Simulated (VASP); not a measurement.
Given:

```xyz
4
Lattice="2.0279 -3.5125 0.0000 2.0279 3.5125 0.0000 0.0000 0.0000 5.5735" Properties=species:S:1:pos:R:3 pbc="T T T"
Mn     0.0000     0.0000     2.7867
Mn     0.0000     0.0000     0.0000
Sb     2.0279     1.1708     1.3934
Sb     2.0279    -1.1708     4.1801
```
Starting moments (μB, in the order of the record's atoms Mn Mn Sb Sb): 3.0 3.0 -0.1 -0.1.

Method: PW91 GGA, VASP's PBE PAW potentials (set 64) (plane waves; VASP). Settings: 520 eV cut-off, 10×10×6 Γ-centred mesh, tetrahedra with Blöchl corrections, potentials Mn_pv Sb.

The cores are frozen, which limits the accuracy of field gradients.

Give the principal components of the electric field gradient (V/Å²) and the asymmetry η at each nucleus.

```json
[
 {"atom": "Mn1", "Vxx": "26.1", "Vyy": "26.1", "Vzz": "-52.2", "η": "0.00"},
 {"atom": "Mn2", "Vxx": "26.1", "Vyy": "26.1", "Vzz": "-52.2", "η": "0.00"},
 {"atom": "Sb3", "Vxx": "-25.5", "Vyy": "-25.5", "Vzz": "50.9", "η": "0.00"},
 {"atom": "Sb4", "Vxx": "-25.5", "Vyy": "-25.5", "Vzz": "50.9", "η": "0.00"}
]
```

The compound is MnSb in the NiAs type structure. It was relaxed first, which changed the volume by -7 %.
